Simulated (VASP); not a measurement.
VASP runs on Ce (space group Fm-3m) share one base input (PBE GGA, plane waves, VASP's PBE PAW potentials (set 64)) and change the settings named in each case.

### INCAR
```
SYSTEM = Ce
PREC = Accurate
ENCUT = 300
EDIFF = 1E-6
NELM = 100
ALGO = Normal
LREAL = .FALSE.
LASPH = .TRUE.
ISMEAR = -1
SIGMA = 0.1
GGA = PE
LMAXMIX = 6
LWAVE = .FALSE.
LCHARG = .FALSE.
ISIF = 2
```

**KPOINTS**
```
K-points
0
gamma
 10 10 10
```

### POSCAR
```
Ce
1
    0.0000000000     2.3532690000     2.3532690000
    2.3532690000     0.0000000000     2.3532690000
    2.3532690000     2.3532690000     0.0000000000
Ce
1
Direct
  0.0000000000   0.0000000000   0.0000000000
```

POTCAR, in this order: Ce (PBE.64 set). Program: vasp_std.

```json
[
 {"change": "base run", "E(σ→0) (eV/atom)": "-5.9283", "pressure (GPa)": "0.75", "−TS (eV)": "-0.0921"},
 {"change": "GGA removed, POTCAR Ce (LDA.64 set)", "E(σ→0) (eV/atom)": "-6.8359", "pressure (GPa)": "…", "−TS (eV)": "…"},
 {"change": "GGA_COMPAT = .FALSE., LNONCOLLINEAR = .TRUE., LSORBIT = .TRUE., MAGMOM = 0.0 0.0 0.0, program vasp_ncl", "E(σ→0) (eV/atom)": "-6.2861", "pressure (GPa)": "0.84", "−TS (eV)": "-0.0958"},
 {"change": "KPOINTS 1×1×1 Γ-centred mesh", "E(σ→0) (eV/atom)": "0.2685", "pressure (GPa)": "158.99", "−TS (eV)": "-0.2982"}
]
```

Problem. What belongs in the gaps?

Solution. 
- GGA removed, POTCAR Ce (LDA.64 set), pressure (GPa): -5.24
- GGA removed, POTCAR Ce (LDA.64 set), −TS (eV): -0.1010

Energies of different potentials or functionals have different zeros.  At 300 eV the pressure can carry a Pulay error.

Left out are runs that ran out of time, are held back, or changed the cell or the kind of run, fixed moments of cells without a moment, rows past the twelfth, gaps on odd meshes, pressures of charged cells and columns that move by less than the noise.

The structure comes from a computed database's Ce entry; how it stands against other phases isn't given here. The cell was not relaxed at this level, its lattice was scaled by up to 2.5 %.
